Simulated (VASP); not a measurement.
Output of a VASP run:

OUTCAR:
```
 ion  position               nearest neighbor table
   1  0.000  0.917  0.659-  16 1.89  14 1.89  13 1.90   5 3.09   3 3.09   3 3.09   4 3.10   4 3.10
                             2 3.10   2 3.10
   2  0.500  0.583  0.659-  15 1.89  13 1.89  14 1.90   6 3.09   4 3.09   4 3.09   3 3.10   3 3.10
                             1 3.10   1 3.10
   3  0.000  0.417  0.595-  14 1.89  18 1.89  16 1.89  15 1.90   1 3.09   1 3.09   5 3.09   5 3.09
                             7 3.09   2 3.10   2 3.10   6 3.10   6 3.10   4 3.10   4 3.10
   4  0.500  0.083  0.595-  13 1.89  17 1.89  15 1.89  16 1.90   2 3.09   2 3.09   6 3.09   6 3.09
                             8 3.09   1 3.10   1 3.10   5 3.10   5 3.10   3 3.10   3 3.10
   5  0.000  0.917  0.532-  16 1.89  18 1.89  20 1.89  17 1.90   1 3.09   3 3.09   3 3.09   9 3.09
                             7 3.09   7 3.09   4 3.10   4 3.10   6 3.10   6 3.10   8 3.10   8 3.10
   6  0.500  0.583  0.532-  15 1.89  17 1.89  19 1.89  18 1.90   2 3.09   4 3.09   4 3.09  10 3.09
                             8 3.09   8 3.09   3 3.10   3 3.10   5 3.10   5 3.10   7 3.10   7 3.10
   7  0.000  0.417  0.468-  22 1.89  20 1.89  18 1.89  19 1.90  11 3.09   9 3.09   9 3.09   3 3.09
                             5 3.09   5 3.09  10 3.10  10 3.10   8 3.10   8 3.10   6 3.10   6 3.10
   8  0.500  0.083  0.468-  21 1.89  19 1.89  17 1.89  20 1.90  12 3.09  10 3.09  10 3.09   4 3.09
                             6 3.09   6 3.09   9 3.10   9 3.10   7 3.10   7 3.10   5 3.10   5 3.10
   9  0.000  0.917  0.405-  24 1.89  20 1.89  22 1.89  21 1.90  11 3.09  11 3.09   7 3.09   7 3.09
                             5 3.09  12 3.10  12 3.10   8 3.10   8 3.10  10 3.10  10 3.10
  10  0.500  0.583  0.405-  23 1.89  19 1.89  21 1.89  22 1.90  12 3.09  12 3.09   8 3.09   8 3.09
                             6 3.09  11 3.10  11 3.10   7 3.10   7 3.10   9 3.10   9 3.10
  11  0.000  0.417  0.341-  22 1.89  24 1.89  23 1.90   7 3.09   9 3.09   9 3.09  10 3.10  10 3.10
                            12 3.10  12 3.10
  12  0.500  0.083  0.341-  21 1.89  23 1.89  24 1.90   8 3.09  10 3.09  10 3.09   9 3.10   9 3.10
                            11 3.10  11 3.10
  13  0.375  0.917  0.659-   4 1.89   2 1.89   1 1.90
  14  0.875  0.583  0.659-   3 1.89   1 1.89   2 1.90
  15  0.375  0.417  0.595-   2 1.89   6 1.89   4 1.89   3 1.90
  16  0.875  0.083  0.595-   1 1.89   5 1.89   3 1.89   4 1.90
  17  0.375  0.917  0.532-   4 1.89   6 1.89   8 1.89   5 1.90
  18  0.875  0.583  0.532-   3 1.89   5 1.89   7 1.89   6 1.90
  19  0.375  0.417  0.468-  10 1.89   8 1.89   6 1.89   7 1.90
  20  0.875  0.083  0.468-   9 1.89   7 1.89   5 1.89   8 1.90
  21  0.375  0.917  0.405-  12 1.89   8 1.89  10 1.89   9 1.90
  22  0.875  0.583  0.405-  11 1.89   7 1.89   9 1.89  10 1.90
  23  0.375  0.417  0.341-  10 1.89  12 1.89  11 1.90
  24  0.875  0.083  0.341-   9 1.89  11 1.89  12 1.90
  LATTYP: Found a simple orthorhombic cell.
 ALAT       =     5.0757650900
 B/A-ratio  =     1.0548017992
 C/A-ratio  =     4.7928316358
 Subroutine PRICEL returns:
 Original cell was already a primitive cell.
 Subroutine GETGRP returns: Found  4 space group operations
The static configuration has the point symmetry C_1 .
 The point group associated with its full space group is C_2v.
The dynamic configuration has the point symmetry C_1 .
 Subroutine INISYM returns: Found  4 space group operations
 Subroutine IBZKPT returns following result:
 Found      9 irreducible k-points:

 Following reciprocal coordinates:
            Coordinates               Weight
  0.000000  0.000000  0.000000      1.000000
  0.250000  0.000000  0.000000      2.000000
  0.500000  0.000000  0.000000      1.000000
  0.000000  0.250000  0.000000      2.000000
  0.250000  0.250000  0.000000      4.000000
  0.500000  0.250000  0.000000      2.000000
  0.000000  0.500000  0.000000      1.000000
  0.250000  0.500000  0.000000      2.000000
  0.500000  0.500000  0.000000      1.000000
   k-points           NKPTS =      9   k-points in BZ     NKDIM =      9   number of bands    NBANDS=     61
   number of dos      NEDOS =    301   number of ions     NIONS =     24
   total plane-waves  NPLWV =  98784
   dimension x,y,z NGX =    28 NGY =   28 NGZ =  126
   dimension x,y,z NGXF=    56 NGYF=   56 NGZF=  252
   ions per type =              12  12
   PREC   = normal    normal or accurate (medium, high low for compatibility)
   ISTART =      0    job   : 0-new  1-cont  2-samecut
   ICHARG =      2    charge: 1-file 2-atom 10-const
   ISPIN  =      1    spin polarized calculation?
   LNONCOLLINEAR =      F non collinear calculations
   LSORBIT =      F    spin-orbit coupling
   INIWAV =      1    electr: 0-lowe 1-rand  2-diag
   ENCUT  =  450.0 eV  33.07 Ry    5.75 a.u.   8.78  9.26 42.08*2*pi/ulx,y,z
   NELM   =    100;   NELMIN=  4; NELMDL= -5     # of ELM steps
   EDIFF  = 0.1E-04   stopping-criterion for ELM
   LREAL  =      T    real-space projection
   NLSPLINE    = F    spline interpolate recip. space projectors
...
```

OSZICAR:
```
...
  12 F= -.17193144E+03 E0= -.17193144E+03  d E =-.705006E-02
       N       E                     dE             d eps       ncg     rms          rms(c)
DAV:   1    -0.171931526709E+03   -0.10104E-03   -0.28005E-02  1098   0.720E-01    0.405E-02
DAV:   2    -0.171931547349E+03   -0.20640E-04   -0.50360E-04  1359   0.852E-02    0.205E-02
DAV:   3    -0.171931537302E+03    0.10047E-04   -0.23436E-05   906   0.248E-02    0.117E-02
DAV:   4    -0.171931538343E+03   -0.10407E-05   -0.30911E-05   895   0.223E-02
  13 F= -.17193154E+03 E0= -.17193154E+03  d E =-.715334E-02
       N       E                     dE             d eps       ncg     rms          rms(c)
DAV:   1    -0.171933976649E+03   -0.24393E-02   -0.66508E-01  1098   0.345E+00    0.202E-01
DAV:   2    -0.171934450490E+03   -0.47384E-03   -0.11739E-02  1332   0.408E-01    0.102E-01
DAV:   3    -0.171934171078E+03    0.27941E-03   -0.62699E-04  1388   0.122E-01    0.602E-02
DAV:   4    -0.171934128762E+03    0.42316E-04   -0.47219E-04  1309   0.846E-02    0.214E-02
DAV:   5    -0.171934134348E+03   -0.55865E-05   -0.75179E-05  1156   0.365E-02
  14 F= -.17193413E+03 E0= -.17193413E+03  d E =-.259601E-02
       N       E                     dE             d eps       ncg     rms          rms(c)
DAV:   1    -0.171934137626E+03   -0.88638E-05   -0.20841E-05   772   0.194E-02    0.488E-03
DAV:   2    -0.171934138280E+03   -0.65441E-06   -0.34734E-06   701   0.785E-03    0.335E-03
DAV:   3    -0.171934139184E+03   -0.90413E-06   -0.14372E-06   736   0.513E-03    0.709E-04
DAV:   4    -0.171934139426E+03   -0.24167E-06   -0.37236E-07   664   0.266E-03
  15 F= -.17193414E+03 E0= -.17193414E+03  d E =-.260108E-02
       N       E                     dE             d eps       ncg     rms          rms(c)
DAV:   1    -0.171935860667E+03   -0.17215E-02   -0.28279E-01  1098   0.222E+00    0.126E-01
DAV:   2    -0.171936180012E+03   -0.31934E-03   -0.55336E-03  1476   0.262E-01    0.731E-02
DAV:   3    -0.171936092123E+03    0.87889E-04   -0.30689E-04  1343   0.722E-02    0.500E-02
DAV:   4    -0.171936078009E+03    0.14115E-04   -0.13527E-04  1290   0.406E-02    0.239E-02
DAV:   5    -0.171936077405E+03    0.60396E-06   -0.10854E-05   756   0.172E-02
  16 F= -.17193608E+03 E0= -.17193608E+03  d E =-.193798E-02
       N       E                     dE             d eps       ncg     rms          rms(c)
DAV:   1    -0.171936272754E+03   -0.19475E-03   -0.96658E-02  1098   0.130E+00    0.748E-02
DAV:   2    -0.171936387673E+03   -0.11492E-03   -0.18757E-03  1484   0.152E-01    0.425E-02
DAV:   3    -0.171936359539E+03    0.28134E-04   -0.10277E-04  1359   0.420E-02    0.288E-02
DAV:   4    -0.171936355774E+03    0.37646E-05   -0.45523E-05  1122   0.236E-02
  17 F= -.17193636E+03 E0= -.17193636E+03  d E =-.221635E-02
       N       E                     dE             d eps       ncg     rms          rms(c)
DAV:   1    -0.171936838781E+03   -0.47924E-03   -0.17580E-01  1098   0.168E+00    0.110E-01
DAV:   2    -0.171936967099E+03   -0.12832E-03   -0.32664E-03  1335   0.212E-01    0.543E-02
DAV:   3    -0.171936910262E+03    0.56837E-04   -0.16999E-04  1415   0.538E-02    0.401E-02
DAV:   4    -0.171936898814E+03    0.11449E-04   -0.68352E-05  1287   0.305E-02    0.180E-02
DAV:   5    -0.171936899688E+03   -0.87395E-06   -0.77476E-06   719   0.128E-02
  18 F= -.17193690E+03 E0= -.17193690E+03  d E =-.543913E-03
```

### OUTCAR
```
------------------------ aborting loop because EDIFF is reached ----------------------------------------
  FORCE on cell =-STRESS in cart. coord.  units (eV):
  Direction    XX          YY          ZZ          XY          YZ          ZX
  --------------------------------------------------------------------------------------
  Total        4.3630443      5.8749553     -0.4986051      0.0000000      0.0000000      0.0000000
  in kB       10.5738374     14.2379534     -1.2083693      0.0000000      0.0000000      0.0000000
  external PRESSURE =       7.8678072 kB  Pullay stress =       0.0000000 kB
  volume of cell :      661.10
      direct lattice vectors                 reciprocal lattice vectors
     5.075765090  0.000000000  0.000000000     0.197014634  0.000000000  0.000000000
     0.000000000  5.353926149  0.000000000     0.000000000  0.186778818  0.000000000
     0.000000000  0.000000000 24.327287499     0.000000000  0.000000000  0.041106104
 POSITION                                       TOTAL-FORCE (eV/Angst)
 -----------------------------------------------------------------------------------
      0.09164      4.73320     15.80992        -0.005453      0.008676     -0.006642
      2.62952      3.29769     15.80992        -0.005453     -0.008676     -0.006642
      5.06288      2.22706     14.53064        -0.006151     -0.002355      0.004095
      2.52499      0.44990     14.53064        -0.006151      0.002355      0.004095
      0.00339      4.90153     12.93019         0.006734      0.022495     -0.009392
      2.54127      3.12936     12.93019         0.006734     -0.022495     -0.009392
      0.00339      2.22457     11.39709         0.006734      0.022495      0.009392
      2.54127      0.45240     11.39709         0.006734     -0.022495      0.009392
      5.06288      4.90402      9.79665        -0.006151     -0.002355     -0.004095
      2.52499      3.12687      9.79665        -0.006151      0.002355     -0.004095
      0.09164      2.05624      8.51737        -0.005453      0.008676      0.006642
      2.62952      0.62072      8.51737        -0.005453     -0.008676      0.006642
      1.83233      4.88989     15.99244         0.004159     -0.013563     -0.001628
      4.37021      3.14100     15.99244         0.004159      0.013563     -0.001628
      1.88488      2.21401     14.50050        -0.003968     -0.004423     -0.006211
      4.42276      0.46295     14.50050        -0.003968      0.004423     -0.006211
      1.91089      4.91690     12.93781         0.004679     -0.011287     -0.002468
      4.44877      3.11399     12.93781         0.004679      0.011287     -0.002468
      1.91089      2.23994     11.38947         0.004679     -0.011287      0.002468
      4.44877      0.43702     11.38947         0.004679      0.011287      0.002468
      1.88488      4.89098      9.82679        -0.003968     -0.004423      0.006211
      4.42276      3.13991      9.82679        -0.003968      0.004423      0.006211
      1.83233      2.21293      8.33485         0.004159     -0.013563      0.001628
      4.37021      0.46404      8.33485         0.004159      0.013563      0.001628
 -----------------------------------------------------------------------------------
    total drift:                               -0.057188     -0.000000      0.000001
  FREE ENERGIE OF THE ION-ELECTRON SYSTEM (eV)
  ---------------------------------------------------
  free  energy   TOTEN  =      -171.9368996876 eV

  energy  without entropy=     -171.9368996876  energy(sigma->0) =     -171.93689969

 reached required accuracy - stopping structural energy minimisation
```
(Selected blocks of OUTCAR.)

File POSCAR:
```
SiC(110) slab
1
    5.0757650900     0.0000000000     0.0000000000
    0.0000000000     5.3539261493     0.0000000000
    0.0000000000     0.0000000000    24.3272874994
Si C
12 12
Direct
  0.0000000000   0.9166670000   0.6588280000
  0.5000000000   0.5833330000   0.6588280000
  0.0000000000   0.4166670000   0.5952970000
  0.5000000000   0.0833330000   0.5952970000
  0.0000000000   0.9166670000   0.5317660000
  0.5000000000   0.5833330000   0.5317660000
  0.0000000000   0.4166670000   0.4682340000
  0.5000000000   0.0833330000   0.4682340000
  0.0000000000   0.9166670000   0.4047030000
  0.5000000000   0.5833330000   0.4047030000
  0.0000000000   0.4166670000   0.3411720000
  0.5000000000   0.0833330000   0.3411720000
  0.3750000000   0.9166670000   0.6588280000
  0.8750000000   0.5833330000   0.6588280000
  0.3750000000   0.4166670000   0.5952970000
  0.8750000000   0.0833330000   0.5952970000
  0.3750000000   0.9166670000   0.5317660000
  0.8750000000   0.5833330000   0.5317660000
  0.3750000000   0.4166670000   0.4682340000
  0.8750000000   0.0833330000   0.4682340000
  0.3750000000   0.9166670000   0.4047030000
  0.8750000000   0.5833330000   0.4047030000
  0.3750000000   0.4166670000   0.3411720000
  0.8750000000   0.0833330000   0.3411720000
```

Problem. Write an INCAR and KPOINTS that could have produced this output.

Solution. Several could match; the one computed here: the input of the run itself, PBE GGA, plane waves, VASP's PBE PAW potentials (set 64).

File KPOINTS:
```
Automatic mesh
0
Gamma
4 4 1
```

### INCAR
```
SYSTEM = SiC(110) slab
PREC = Normal; ENCUT = 450; LREAL = Auto
LASPH = .True.
EDIFF = 1E-5; NELM = 100; NELMIN = 4
ALGO = Normal
ISMEAR = 0; SIGMA = 0.05
GGA = PE
IBRION = 2; NSW = 50; ISIF = 2
EDIFFG = -0.03
LWAVE = .True.; LCHARG = .False.
DIPOL = 0.5 0.5 0.5
LDIPOL = .True.; IDIPOL = 3
```

POTCAR, in this order: Si C (PBE.64 set). Program: vasp_std.

At this cut-off the stress carries a Pulay error, which pulls relaxed volumes low.

The cell is a thin slab with vacuum, built from SiC (wurtzite, the rare 2H polytype): (110) face.
